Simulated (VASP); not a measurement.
Relaxed, unreconstructed slabs of KI (rock salt). These are PBEsol GGA, VASP's PBE PAW potentials (set 64) (plane waves; VASP) values and carry that method's errors.

Slab and bulk use different k-meshes, so the surface energy is good to a few per cent at best.

Problem. Order the faces (100) [8 atoms], (110) [8 atoms] by surface energy, lowest first.

Solution. (100) [8 atoms] (0.10 J/m²), (110) [8 atoms] (0.19 J/m²)

Runs of the series that failed, ran out of time, didn't relax or are held back are left out, and each face is given by its thickest slab.

The cell is a thin slab with vacuum, built from KI (rock salt).
